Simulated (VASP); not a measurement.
PbCl₂ (distorted fluorite): one LDA single-point calculation in two programs

```
CELL_PARAMETERS angstrom
-0.06650 3.45220 3.43960
3.33280 -0.02090 3.39390
3.45090 3.52460 -0.13900
ATOMIC_POSITIONS crystal
Pb 0.96910 0.00290 0.04820
Cl 0.25540 0.23880 0.27620
Cl 0.70900 0.73990 0.75620
```

Each program uses its own PAW datasets. VASP's cell holds 28 valence electrons and the unnamed code's 28. LDA means the Perdew–Zunger form with relativistic exchange in VASP and the Perdew–Wang form in the unnamed code. The unnamed code's stress includes a Pulay correction; VASP's doesn't.

Cutoffs: 520 eV in VASP, 420 eV in the unnamed code. k meshes: 6×6×6 and 6×6×6.

```
                                              VASP    unnamed
gap between bands v and c on the k mesh    2.94 eV    2.95 eV
         least direct gap on the k mesh    3.56 eV    3.55 eV
                               pressure   -1.6 GPa   -1.6 GPa
                          largest force  0.42 eV/Å  0.42 eV/Å
```

Forces (eV/Å), VASP:

```
atom      Fx      Fy      Fz
  Pb  -0.148   0.009   0.035
  Cl   0.063  -0.297  -0.295
  Cl   0.085   0.289   0.259
```

unnamed code:

| atom | Fx | Fy | Fz |
| --- | --- | --- | --- |
| Pb | -0.145 | 0.009 | 0.035 |
| Cl | 0.061 | -0.298 | -0.293 |
| Cl | 0.084 | 0.288 | 0.257 |

The LDA single point behind this (3 atoms in its input) needed 2.1 min of wall time on one MPI rank of Intel Xeon Platinum 8488C. The command was `mpirun -np 1 vasp_std`. The host was shared, so the time is rough.
